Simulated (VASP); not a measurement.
A convergence study with VASP on Mg2Sn (antifluorite): one setting is varied, all else stays as given below, so the limit is that of these other settings. Each run relaxes cell and ions from the cell shown.

```
Mg2Sn
1.0
    0.00000     3.38000     3.38000
    3.38000     0.00000     3.38000
    3.38000     3.38000     0.00000
Mg Sn
2 1
Cartesian
  1.69000   1.69000   1.69000
  5.07000   5.07000   5.07000
  0.00000   0.00000   0.00000
```

Computed with PBE GGA, VASP's PBE PAW potentials (set 64) (plane waves; VASP). The tightest run used: 550 eV cut-off, 9×9×9 Γ-centred mesh, Gaussian smearing of 0.050 eV, potentials Mg Sn_d.

| setting | relaxed volume (Å³/atom) | E (eV/atom) | irreducible k-points |
|---|---|---|---|
| 2×2×2 mesh | 28.338 | -1.8291 | 3 |
| 3×3×3 mesh | 26.268 | -2.2801 | 4 |
| 5×5×5 mesh | 26.308 | -2.4537 | 10 |

**Question.** These are the cheaper rows. Estimate the energy at 9×9×9 mesh, and how far the last row shown lies from it.

**Answer.** 
```json
[
 {"quantity": "E (eV/atom)", "tightest run": "-2.4772", "last row shown is off by": "0.0235"}
]
```

Left out are rungs that failed or repeat a setting and relaxations that didn't move; long series are thinned to 24 rows.

The compound is Mg2Sn in the antifluorite structure.
